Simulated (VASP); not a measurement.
# AcN (Pm-3m) in VASP: further runs, part 2 of 2

VASP 6.6.1.

**4. Single point, PBEsol (19.75 Å³/atom)**

This run uses another cell than the first one, of 19.75 Å³/atom.

Contents of INCAR:

```
SYSTEM = AcN
  PREC = Accurate
  ENCUT = 600
  EDIFF = 1E-6
  ISMEAR = 0
  SIGMA = 0.05
  LREAL = .FALSE.
  LASPH = .TRUE.
  NELM = 200
  ALGO = Normal
  ISIF = 2
  LWAVE = .FALSE.
  LCHARG = .TRUE.
  GGA = PS
  LELF = .TRUE.
  LVHAR = .TRUE.
  NBANDS = 15
  GGA_COMPAT = .FALSE.
  LMAXMIX = 6
```

Contents of KPOINTS:

```
Automatic mesh
0
G
  6 6 6
  0 0 0
```

Contents of POSCAR:

```
AcN
1.0
    3.4054447479      0.0000000000      0.0000000000
    0.0000000000      3.4054447479      0.0000000000
    0.0000000000      0.0000000000      3.4054447479
Ac N
1 1
Direct
    0.0000000000      0.0000000000      0.0000000000
    0.5000000000      0.5000000000      0.5000000000
```

Potentials or basis: VASP PAW PBE potentials, release 64 (Ac, N).

On the command line:

```sh
$ cat potpaw_PBE.64/Ac/POTCAR potpaw_PBE.64/N/POTCAR > POTCAR
$ mpirun -np 1 vasp_std > vasp.out
```

OUTCAR:

```text
SYSTEM = AcN
   PREC = Accurate
   ENCUT = 600
   EDIFF = 1E-6
   ISMEAR = 0
   LREAL = .FALSE.
   LASPH = .TRUE.
   NELM = 200
   ISIF = 2
   GGA = PS

 ion  position               nearest neighbor table
   1  0.000  0.000  0.000-
   2  0.500  0.500  0.500-

  LATTYP: Found a simple cubic cell.
 ALAT       =     3.4054447479

  Lattice vectors:

 A1 = (   3.4054447479,   0.0000000000,   0.0000000000)
 A2 = (   0.0000000000,   3.4054447479,   0.0000000000)
[... 538 lines left out ...]

------------------------ aborting loop because EDIFF is reached ----------------------------------------

  FORCE on cell =-STRESS in cart. coord.  units (eV):
  Direction    XX          YY          ZZ          XY          YZ          ZX
  --------------------------------------------------------------------------------------
  -------------------------------------------------------------------------------------
  Total       -3.0952547     -3.0952547     -3.0952547      0.0000000      0.0000000      0.0000000
  in kB     -125.5698723   -125.5698723   -125.5698723      0.0000000      0.0000000      0.0000000
  external PRESSURE =    -125.5698723 kB  Pullay stress =       0.0000000 kB

 VOLUME and BASIS-vectors are now :
 -----------------------------------------------------------------------------
  energy-cutoff  :      600.00
  volume of cell :       39.49
      direct lattice vectors                 reciprocal lattice vectors
     3.405444748  0.000000000  0.000000000     0.293647401  0.000000000  0.000000000
     0.000000000  3.405444748  0.000000000     0.000000000  0.293647401  0.000000000
     0.000000000  0.000000000  3.405444748     0.000000000  0.000000000  0.293647401

 POSITION                                       TOTAL-FORCE (eV/Angst)
 -----------------------------------------------------------------------------------
      0.00000      0.00000      0.00000         0.000000      0.000000      0.000000
      1.70272      1.70272      1.70272         0.000000      0.000000      0.000000
 -----------------------------------------------------------------------------------
    total drift:                                0.000000      0.000000      0.000000

  FREE ENERGIE OF THE ION-ELECTRON SYSTEM (eV)
  ---------------------------------------------------
  free  energy   TOTEN  =       -14.1560537748 eV

  energy  without entropy=      -14.1541049967  energy(sigma->0) =      -14.15507939
```

OSZICAR:

```text
N       E                     dE             d eps       ncg     rms          rms(c)
DAV:   1     0.139818334412E+03    0.13982E+03   -0.73759E+03   600   0.115E+03
DAV:   2     0.120474508996E+01   -0.13861E+03   -0.12982E+03   655   0.258E+02
DAV:   3    -0.157424186258E+02   -0.16947E+02   -0.15937E+02  1073   0.891E+01
DAV:   4    -0.162877872369E+02   -0.54537E+00   -0.54368E+00   828   0.163E+01
DAV:   5    -0.163052952971E+02   -0.17508E-01   -0.17503E-01   976   0.232E+00    0.138E+01
DAV:   6    -0.144090775025E+02    0.18962E+01   -0.10512E+01   942   0.199E+01    0.124E+01
DAV:   7    -0.142034121856E+02    0.20567E+00   -0.17263E+00   889   0.952E+00    0.763E+00
DAV:   8    -0.141739004618E+02    0.29512E-01   -0.35746E-01   713   0.385E+00    0.126E+00
DAV:   9    -0.141567712271E+02    0.17129E-01   -0.69952E-02   972   0.170E+00    0.319E-01
DAV:  10    -0.141577932158E+02   -0.10220E-02   -0.19968E-02   952   0.726E-01    0.328E-01
DAV:  11    -0.141562703013E+02    0.15229E-02   -0.83591E-03   970   0.522E-01    0.113E-01
DAV:  12    -0.141560533500E+02    0.21695E-03   -0.11810E-03   913   0.233E-01    0.172E-02
DAV:  13    -0.141560535454E+02   -0.19539E-06   -0.51206E-05   856   0.576E-02    0.841E-03
DAV:  14    -0.141560537748E+02   -0.22944E-06   -0.40495E-06   872   0.138E-02
   1 F= -.14156054E+02 E0= -.14155079E+02  d E =-.194878E-02
```

stdout:

```text
POSCAR found type information on POSCAR AcN
 POSCAR found :  2 types and       2 ions
 scaLAPACK will be used
 -----------------------------------------------------------------------------
|                                                                             |
|                                                                             |
|     You enforced a specific xc type in the INCAR file but a different       |
|     I HOPE YOU KNOW WHAT YOU ARE DOING!                                     |
|                                                                             |
 -----------------------------------------------------------------------------

 LDA part: xc-table for (Slater+PW92), standard interpolation
 POSCAR, INCAR and KPOINTS ok, starting setup
 FFT: planning ... GRIDC
 FFT: planning ... GRID_SOFT
 FFT: planning ... GRID
 WAVECAR not read
 entering main loop
```

It took 11 s on 1 thread of AMD EPYC 9R45 (Zen 5), shared host; peak memory 0.14 GiB.

Results:

| Property | Result |
| --- | --- |
| Free energy | -14.1561 eV |
| Pressure | -12.6 GPa |
| Band gap on the k mesh | zero (bands 8 and 9 overlap by 0.22 eV) |

Caveat: the cell stands under tension; the PAW data sets were made with another functional, which shifts forces and pressure a little; spin-orbit coupling is left out, which moves the levels of the heavy elements.

**5. Summary**

```tsv
cell	gap on the mesh (eV)	pressure (GPa)
a = 3.249 Å, 2 atoms	none	0.1
a = 3.291 Å, 2 atoms	none	-4.3
a = 3.405 Å, 2 atoms	none	-12.6
```

Alike in all rows: task single point; level PBEsol; potentials or basis VASP PAW PBE potentials, release 64 (Ac, N); no spin polarisation; k mesh 6 × 6 × 6; cutoff (eV) 600; smearing gaussian 0.05 eV.

Caveats: the PAW data sets were made with another functional, which shifts forces and pressure a little; spin-orbit coupling is left out, which moves the levels of the heavy elements; the cell stands under tension (at least some runs).

Total energies depend on the potentials used, so only differences within one code and one set of settings carry meaning.
